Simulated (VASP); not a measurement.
OSZICAR of a VASP run on C37Si35:

OSZICAR:
```
...
   1 F= -.51115172E+03 E0= -.51115172E+03  d E =-.511152E+03
       N       E                     dE             d eps       ncg     rms          rms(c)
DAV:   1    -0.511835674055E+03   -0.68396E+00   -0.19136E+02   392   0.331E+01    0.495E+00
RMM:   2    -0.512054950907E+03   -0.21928E+00   -0.59112E+00   364   0.565E+00    0.211E+00
RMM:   3    -0.512032153749E+03    0.22797E-01   -0.10942E+00   369   0.221E+00    0.143E+00
RMM:   4    -0.512023519897E+03    0.86339E-02   -0.22016E-01   374   0.940E-01    0.595E-01
RMM:   5    -0.512025898934E+03   -0.23790E-02   -0.43316E-02   384   0.438E-01    0.195E-01
RMM:   6    -0.512026388748E+03   -0.48981E-03   -0.10291E-02   386   0.203E-01    0.732E-02
RMM:   7    -0.512026535552E+03   -0.14680E-03   -0.18501E-03   394   0.920E-02    0.440E-02
RMM:   8    -0.512026543026E+03   -0.74738E-05   -0.42765E-04   373   0.429E-02    0.180E-02
RMM:   9    -0.512026547366E+03   -0.43404E-05   -0.87024E-05   341   0.203E-02
   2 F= -.51202655E+03 E0= -.51202655E+03  d E =-.874832E+00
       N       E                     dE             d eps       ncg     rms          rms(c)
DAV:   1    -0.512315740553E+03   -0.28920E+00   -0.22216E+01   400   0.115E+01    0.138E+00
RMM:   2    -0.512337621109E+03   -0.21881E-01   -0.63765E-01   364   0.183E+00    0.713E-01
RMM:   3    -0.512333292770E+03    0.43283E-02   -0.12082E-01   368   0.726E-01    0.365E-01
RMM:   4    -0.512333330118E+03   -0.37348E-04   -0.25722E-02   372   0.318E-01    0.144E-01
RMM:   5    -0.512333584614E+03   -0.25450E-03   -0.43772E-03   383   0.140E-01    0.547E-02
RMM:   6    -0.512333649249E+03   -0.64635E-04   -0.86620E-04   382   0.628E-02    0.212E-02
RMM:   7    -0.512333665980E+03   -0.16731E-04   -0.18998E-04   396   0.285E-02    0.953E-03
RMM:   8    -0.512333668069E+03   -0.20885E-05   -0.28912E-05   252   0.119E-02
   3 F= -.51233367E+03 E0= -.51233367E+03  d E =-.118195E+01
       N       E                     dE             d eps       ncg     rms          rms(c)
DAV:   1    -0.512671718439E+03   -0.33805E+00   -0.51682E+01   392   0.172E+01    0.178E+00
RMM:   2    -0.512728906611E+03   -0.57188E-01   -0.10818E+00   364   0.235E+00    0.804E-01
RMM:   3    -0.512731508807E+03   -0.26022E-02   -0.19828E-01   369   0.912E-01    0.516E-01
RMM:   4    -0.512731250987E+03    0.25782E-03   -0.36760E-02   380   0.366E-01    0.215E-01
RMM:   5    -0.512731516675E+03   -0.26569E-03   -0.58451E-03   383   0.157E-01    0.558E-02
RMM:   6    -0.512731604669E+03   -0.87994E-04   -0.12807E-03   386   0.711E-02    0.214E-02
RMM:   7    -0.512731631046E+03   -0.26377E-04   -0.28090E-04   399   0.331E-02    0.142E-02
RMM:   8    -0.512731631978E+03   -0.93214E-06   -0.51845E-05   290   0.146E-02
   4 F= -.51273163E+03 E0= -.51273163E+03  d E =-.397964E+00
       N       E                     dE             d eps       ncg     rms          rms(c)
DAV:   1    -0.512786031820E+03   -0.54401E-01   -0.28716E+01   408   0.129E+01    0.127E+00
RMM:   2    -0.512820134715E+03   -0.34103E-01   -0.60979E-01   364   0.179E+00    0.601E-01
RMM:   3    -0.512820983610E+03   -0.84889E-03   -0.10947E-01   368   0.684E-01    0.338E-01
RMM:   4    -0.512821218597E+03   -0.23499E-03   -0.20478E-02   378   0.275E-01    0.144E-01
RMM:   5    -0.512821395652E+03   -0.17705E-03   -0.32962E-03   384   0.117E-01    0.399E-02
RMM:   6    -0.512821452030E+03   -0.56378E-04   -0.67608E-04   382   0.524E-02    0.165E-02
RMM:   7    -0.512821466427E+03   -0.14398E-04   -0.16446E-04   383   0.251E-02    0.833E-03
RMM:   8    -0.512821468080E+03   -0.16527E-05   -0.26932E-05   239   0.104E-02
   5 F= -.51282147E+03 E0= -.51282147E+03  d E =-.487800E+00
       N       E                     dE             d eps       ncg     rms          rms(c)
DAV:   1    -0.512997267104E+03   -0.17580E+00   -0.35460E+01   392   0.143E+01    0.136E+00
RMM:   2    -0.513043886409E+03   -0.46619E-01   -0.74549E-01   364   0.194E+00    0.661E-01
RMM:   3    -0.513044054964E+03   -0.16855E-03   -0.12620E-01   368   0.719E-01    0.376E-01
RMM:   4    -0.513044058819E+03   -0.38554E-05   -0.25310E-02   377   0.295E-01    0.157E-01
RMM:   5    -0.513044311531E+03   -0.25271E-03   -0.41646E-03   391   0.125E-01    0.466E-02
RMM:   6    -0.513044374614E+03   -0.63083E-04   -0.74508E-04   379   0.534E-02    0.190E-02
RMM:   7    -0.513044390856E+03   -0.16242E-04   -0.19731E-04   385   0.258E-02    0.927E-03
RMM:   8    -0.513044391971E+03   -0.11151E-05   -0.30898E-05   251   0.110E-02
   6 F= -.51304439E+03 E0= -.51304439E+03  d E =-.222924E+00
       N       E                     dE             d eps       ncg     rms          rms(c)
DAV:   1    -0.513063945222E+03   -0.19554E-01   -0.86136E+00   416   0.705E+00    0.636E-01
RMM:   2    -0.513074999551E+03   -0.11054E-01   -0.17869E-01   364   0.950E-01    0.328E-01
RMM:   3    -0.513074477533E+03    0.52202E-03   -0.28823E-02   365   0.350E-01    0.155E-01
RMM:   4    -0.513074699329E+03   -0.22180E-03   -0.65590E-03   378   0.146E-01    0.690E-02
RMM:   5    -0.513074753858E+03   -0.54529E-04   -0.92065E-04   382   0.595E-02    0.209E-02
RMM:   6    -0.513074769452E+03   -0.15595E-04   -0.19479E-04   374   0.265E-02    0.104E-02
RMM:   7    -0.513074772545E+03   -0.30922E-05   -0.40569E-05   256   0.124E-02
   7 F= -.51307477E+03 E0= -.51307477E+03  d E =-.253304E+00
       N       E                     dE             d eps       ncg     rms          rms(c)
DAV:   1    -0.513129850133E+03   -0.55081E-01   -0.40908E+00   400   0.509E+00    0.564E-01
RMM:   2    -0.513130924066E+03   -0.10739E-02   -0.82625E-02   364   0.668E-01    0.244E-01
RMM:   3    -0.513130422444E+03    0.50162E-03   -0.17219E-02   365   0.273E-01    0.111E-01
RMM:   4    -0.513130513940E+03   -0.91496E-04   -0.27472E-03   372   0.111E-01    0.514E-02
RMM:   5    -0.513130538666E+03   -0.24726E-04   -0.56510E-04   379   0.510E-02    0.169E-02
RMM:   6    -0.513130546442E+03   -0.77759E-05   -0.11340E-04   380   0.223E-02    0.891E-03
RMM:   7    -0.513130548375E+03   -0.19334E-05   -0.22383E-05   226   0.105E-02
   8 F= -.51313055E+03 E0= -.51313055E+03  d E =-.557758E-01
       N       E                     dE             d eps       ncg     rms          rms(c)
DAV:   1    -0.513134245399E+03   -0.36990E-02   -0.46172E-01   416   0.171E+00    0.190E-01
RMM:   2    -0.513134368165E+03   -0.12277E-03   -0.93615E-03   364   0.225E-01    0.821E-02
RMM:   3    -0.513134314811E+03    0.53354E-04   -0.19710E-03   365   0.920E-02    0.368E-02
RMM:   4    -0.513134326858E+03   -0.12047E-04   -0.31669E-04   373   0.375E-02    0.172E-02
RMM:   5    -0.513134329757E+03   -0.28987E-05   -0.63399E-05   332   0.172E-02
   9 F= -.51313433E+03 E0= -.51313433E+03  d E =-.595572E-01
       N       E                     dE             d eps       ncg     rms          rms(c)
DAV:   1    -0.513143054384E+03   -0.87275E-02   -0.50238E-01   384   0.178E+00    0.203E-01
RMM:   2    -0.513143590203E+03   -0.53582E-03   -0.12850E-02   364   0.266E-01    0.957E-02
RMM:   3    -0.513143555437E+03    0.34766E-04   -0.23185E-03   367   0.104E-01    0.510E-02
RMM:   4    -0.513143554889E+03    0.54772E-06   -0.49324E-04   373   0.447E-02    0.191E-02
RMM:   5    -0.513143561371E+03   -0.64816E-05   -0.86771E-05   345   0.195E-02
  10 F= -.51314356E+03 E0= -.51314356E+03  d E =-.923161E-02
       N       E                     dE             d eps       ncg     rms          rms(c)
DAV:   1    -0.513144271313E+03   -0.71642E-03   -0.72492E-02   424   0.675E-01    0.780E-02
RMM:   2    -0.513144354047E+03   -0.82734E-04   -0.19265E-03   364   0.103E-01    0.366E-02
RMM:   3    -0.513144350670E+03    0.33765E-05   -0.35290E-04   367   0.406E-02    0.196E-02
RMM:   4    -0.513144351088E+03   -0.41786E-06   -0.76456E-05   354   0.176E-02
  11 F= -.51314435E+03 E0= -.51314435E+03  d E =-.100213E-01
       N       E                     dE             d eps       ncg     rms          rms(c)
DAV:   1    -0.513146489647E+03   -0.21390E-02   -0.14555E-01   384   0.959E-01    0.925E-02
RMM:   2    -0.513146546587E+03   -0.56940E-04   -0.24876E-03   364   0.117E-01    0.436E-02
RMM:   3    -0.513146534411E+03    0.12176E-04   -0.52585E-04   366   0.477E-02    0.207E-02
RMM:   4    -0.513146541600E+03   -0.71889E-05   -0.12543E-04   381   0.204E-02    0.101E-02
RMM:   5    -0.513146542294E+03   -0.69406E-06   -0.14056E-05   219   0.842E-03
  12 F= -.51314654E+03 E0= -.51314654E+03  d E =-.219121E-02
       N       E                     dE             d eps       ncg     rms          rms(c)
DAV:   1    -0.513147159771E+03   -0.61817E-03   -0.12385E-01   400   0.884E-01    0.856E-02
RMM:   2    -0.513147211428E+03   -0.51657E-04   -0.21294E-03   364   0.108E-01    0.400E-02
RMM:   3    -0.513147202450E+03    0.89777E-05   -0.45380E-04   367   0.442E-02    0.190E-02
RMM:   4    -0.513147208198E+03   -0.57473E-05   -0.10338E-04   371   0.188E-02    0.919E-03
RMM:   5    -0.513147208833E+03   -0.63561E-06   -0.12381E-05   219   0.788E-03
  13 F= -.51314721E+03 E0= -.51314721E+03  d E =-.285775E-02
       N       E                     dE             d eps       ncg     rms          rms(c)
DAV:   1    -0.513148090171E+03   -0.88197E-03   -0.10066E-01   384   0.792E-01    0.746E-02
RMM:   2    -0.513148148308E+03   -0.58137E-04   -0.17357E-03   364   0.970E-02    0.366E-02
RMM:   3    -0.513148143816E+03    0.44921E-05   -0.40064E-04   372   0.396E-02    0.181E-02
RMM:   4    -0.513148146989E+03   -0.31729E-05   -0.75543E-05   323   0.166E-02
  14 F= -.51314815E+03 E0= -.51314815E+03  d E =-.938156E-03
```

**Question.** Which electronic solver shows in the log?

**Answer.** It is blocked Davidson (ALGO = Normal, or the opening steps of other solvers) and then RMM-DIIS (ALGO = Fast or VeryFast). The INCAR had ALGO = Fast.

**Question.** Can the final energy be trusted as converged?

**Answer.** The calculation finished and met its thresholds. It stopped with EDIFF = 1E-5, NELM = 100, NSW = 60 and EDIFFG = -0.03 after 14 ionic steps (PBE GGA, plane waves, VASP's PBE PAW potentials (set 64)).  The cell is charged, with a uniform compensating background. The supercell is sampled at Γ alone, which is coarse: total energies, pressure and levels can be off, energies of defects by several tenths of an eV.

The cell is a supercell with a defect, built from SiC (4h): C_Si, charge -2. The run is not spin-polarised, so no state with unpaired spins was tried.
